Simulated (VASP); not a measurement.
Set up this calculation in VASP 6.6.1, as the native input.

```yaml
Task: single point
Functional: PBE
Dispersion: D3(BJ)
Potentials_or_basis: VASP PAW PBE potentials, release 64 (Nb_sv, S, Te)
Cutoff: 520 eV
k_mesh: 9 × 9 × 1
Occupations: gaussian, width 0.1 eV
Spin: no spin polarisation
Dipole_correction: yes
Further_INCAR_settings: ALGO = Fast; EDIFF = 1e-06; NBANDS = 20
```

The structure of NbTeS lies in POSCAR:

```
NbTeS
1.0
    3.4877320497      0.0000000000      0.0000000000
   -1.7438660248      3.0204645567      0.0000000000
    0.0000000000      0.0000000000     20.3777658882
Nb S Te
1 1 1
Direct
    0.0000000000      0.0000000000      0.2926041802
    0.3333333333      0.6666666667      0.3620497914
    0.3333333333      0.6666666667      0.1962923719
```

The cell was built by a generator and needn't be a form met in nature.

The cell isn't the ideal one: the clean substrate in the cell of the map.

These files were run (other wordings do the same):

INCAR

```
PREC = Accurate
ENCUT = 520
EDIFF = 1E-6
ISMEAR = 0
SIGMA = 0.1
LREAL = F
LASPH = T
NELM = 80
ALGO = Fast
ISIF = 2
LWAVE = F
LCHARG = F
LDIPOL = T
IDIPOL = 3
DIPOL = 0.5 0.5 0.284
GGA = PE
IVDW = 12
NBANDS = 20
```

KPOINTS

```
regular mesh
0
Gamma
  9 9 1
```

Potentials or basis: VASP PAW PBE potentials, release 64 (Nb_sv, S, Te).

Command:

```sh
$ cat potpaw_PBE.64/Nb_sv/POTCAR potpaw_PBE.64/S/POTCAR potpaw_PBE.64/Te/POTCAR > POTCAR
$ mpirun -np 1 vasp_std > vasp.out
```

It gave:

```json
{
  "Largest force": "0.039 eV/Å",
  "Band gap on the k mesh": "none (metal or under the smearing width)",
  "Dispersion energy per atom": "-0.347 eV"
}
```

It took 2.9 min on 1 thread of Intel(R) Xeon(R) Platinum 8375C CPU @ 2.90GHz (Ice Lake) (shared host), peak memory 0.38 GiB.
